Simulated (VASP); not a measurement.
A 63-atom supercell of InP (zinc blende) holds P vacancy in charge state -1. Its atoms are relaxed twice with PBE, once without spin polarisation (0 μB) and once with the total moment held at 2 μB. The energies are then computed at these fixed geometries with HSE06 screened hybrid, VASP's PBE PAW potentials (set 64) (plane waves; VASP 6.6.1). Numerical set-up: PREC = Normal, LREAL = Auto, ISYM = 0, NELECT = 252.0, EDIFF = 1E-5, 400 eV cut-off, 1×1×1 Γ-centred mesh, Gaussian smearing of 0.050 eV, potentials In P.

The cell is charged, with a uniform compensating background. The supercell is sampled at Γ alone, which is coarse: total energies, pressure and levels can be off, energies of defects by several tenths of an eV.

Problem. Which spin state lies lower, and by how much?

Solution. The state with 0 μB lies lower, by 0.43 eV.

The cell is a supercell with a defect, built from InP (zinc blende). The cell's shape and the atomic positions come from PBE, and aren't relaxed further with HSE06.
